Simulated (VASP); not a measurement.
```
K
1.0
   -2.64000     2.64000     2.64000
    2.64000    -2.64000     2.64000
    2.64000     2.64000    -2.64000
K
1
Cartesian
  0.00000   0.00000   0.00000
```

The numbers are results of PBE GGA, VASP's PBE PAW potentials (set 64) (plane waves; VASP), not measurements. Run with 480 eV cut-off, 10×10×10 Γ-centred mesh, first-order Methfessel-Paxton smearing of 0.10 eV, potentials K_sv.

Each row applies one change to this cell, which was relaxed at other settings and keeps the small stress of the first row; at a fixed cut-off the stress holds a Pulay part, so it need not integrate to ΔE exactly. Stress is in GPa, positive when the cell is compressed.

```csv
change,ΔE (meV/atom),σxx,σyy,σzz,largest shear (GPa),largest force (eV/Å)
none,0.0,0.00,0.00,0.00,0.00,0.000
biaxial strain of -3.0 % in the xy plane,…,…,…,…,…,…
isotropic strain of -2.0 %,…,…,…,…,…,…
biaxial strain of -2.0 % in the yz plane,1.4,0.19,0.14,0.14,0.00,0.000
shear strain γ_xz = -0.5 %,0.0,0.00,0.00,0.00,0.01,0.000
isotropic strain of -1.0 %,1.0,0.12,0.12,0.12,0.00,0.000
uniaxial strain of -1.0 % along x,0.1,0.02,0.04,0.04,0.00,0.000
uniaxial strain of +0.5 % along y,0.0,-0.02,-0.01,-0.02,0.00,0.000
biaxial strain of -1.0 % in the xy plane,0.4,0.07,0.07,0.09,0.00,0.000
```

**Question.** What belongs in the gaps?

**Answer.** 
- biaxial strain of -3.0 % in the xy plane, ΔE (meV/atom): 3.1
- biaxial strain of -3.0 % in the xy plane, σxx: 0.22
- biaxial strain of -3.0 % in the xy plane, σyy: 0.22
- biaxial strain of -3.0 % in the xy plane, σzz: 0.30
- biaxial strain of -3.0 % in the xy plane, largest shear (GPa): 0.00
- biaxial strain of -3.0 % in the xy plane, largest force (eV/Å): 0.000
- isotropic strain of -2.0 %, ΔE (meV/atom): 3.6
- isotropic strain of -2.0 %, σxx: 0.25
- isotropic strain of -2.0 %, σyy: 0.25
- isotropic strain of -2.0 %, σzz: 0.25
- isotropic strain of -2.0 %, largest shear (GPa): 0.00
- isotropic strain of -2.0 %, largest force (eV/Å): 0.000

The compound is K in the bcc structure. The cell was not relaxed at this level. Under uniaxial and biaxial compression the unstrained axes here carry more stress than the strained ones, which would mean C11 < C12 and an unstable bcc lattice. Real bcc K has C11 slightly above C12, so the differences between the stress components, including the high σzz at -3.0 % biaxial strain, should not be taken as physical. They are most likely an artefact of the 10×10×10 mesh at this smearing, to which a metal's small shear constant is very sensitive.
